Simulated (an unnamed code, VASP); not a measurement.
## One calculation of AlCl, two programs

POSCAR

```
AlCl
1.0
    0.0000000000      2.8486347600      2.8486347600
    2.8486347600      0.0000000000      2.8486347600
    2.8486347600      2.8486347600      0.0000000000
Al Cl
1 1
Direct
    0.5000000000      0.5000000000      0.5000000000
    0.0000000000      0.0000000000      0.0000000000
```

INCAR.step1

```
SYSTEM = AlCl
ALGO = Normal ; EDIFF = 1E-5
ENCUT = 520 ; GGA = PE
ISIF = 2 ; ISMEAR = -1
LASPH = .True. ; LCHARG = .False.
LREAL = .False. ; LWAVE = .True.
NBANDS = 12 ; NELM = 100
PREC = Accurate ; SIGMA = 0.05
```

The input INCAR.step2:

```
SYSTEM = AlCl
AEXX = 0.3 ; ALGO = Normal
EDIFF = 1E-6 ; ENCUT = 520
GGA = PE ; HFSCREEN = 0.2
ISIF = 2 ; ISMEAR = -1
ISTART = 1 ; LASPH = .True.
LCHARG = .False. ; LHFCALC = .True.
LREAL = .False. ; LWAVE = .False.
NBANDS = 12 ; NELM = 100
PREC = Accurate ; PRECFOCK = Fast
SIGMA = 0.05
```

File KPOINTS:

```
k-points
0
Gamma
  4 4 4
  0 0 0
```

input.yaml

```yaml
crystal:
  lattice:
    - [0.0, 2.84863476, 2.84863476]
    - [2.84863476, 0.0, 2.84863476]
    - [2.84863476, 2.84863476, 0.0]
  atoms:
    - { symbol: Al, position: [0.5, 0.5, 0.5] }
    - { symbol: Cl, position: [0.0, 0.0, 0.0] }
hamiltonian:
  xc: { exchange: pbe, correlation: pbe, exx: { coeff: 0.3, omega: 0.2 } }
  pseudopotentials: { kind: paw }
kpoints:
  mp_grid: { grid: [4, 4, 4] }
scf:
  occupations: { method: fermi_dirac, width: 0.05 }
output:
  forces: true
  stress: true
  eigenvalues: true
```

The cell was built by a generator and needn't be a form met in nature.

Alike in both runs: task single point; functional HSE(alpha, omega); k mesh 4 × 4 × 4; occupations fermi-dirac, width 0.05 eV; no spin polarisation.

|  | VASP | unnamed code |
| --- | --- | --- |
| version | VASP 6.6.1 | unnamed code |
| potentials or method | VASP PAW PBE potentials, release 64 (Al, Cl) | unnamed-code PAW |
| plane-wave cutoff (eV) | 520 | 420 |
| valence electrons in the cell | 10 | 10 |

|  | VASP | unnamed code | unnamed code less VASP |
| --- | --- | --- | --- |
| gap on the k mesh at the Fermi level (eV) | 0.01 | 0.08 | +0.073 |
| least direct gap on the mesh (eV) | 0.01 | 0.08 | +0.073 |
| pressure (GPa) | 5.9 | 5.4 | -0.47 |

Caveats: the k mesh is coarse (spacing up to 0.48 Å⁻¹), so the values aren't converged, least of all with exact exchange; the PAW data sets were made with another functional, which shifts forces and pressure a little (VASP); the PAW data sets come from PBE, with cores solved anew for the run's functional, which leaves a small shift of forces and pressure (unnamed code); the thresholds are loose for stress (unnamed code). A k mesh can miss the band edges.

How long it took:

- unnamed code: 15 s of wall time on 1 NVIDIA H100 GPU, with 2 threads of an AMD EPYC 7R13 (Zen 3).

Each run was timed once on a host shared with other jobs, which can slow it. A run may also have computed things that aren't shown. The unnamed code was a development build. These times show the scale of the cost.
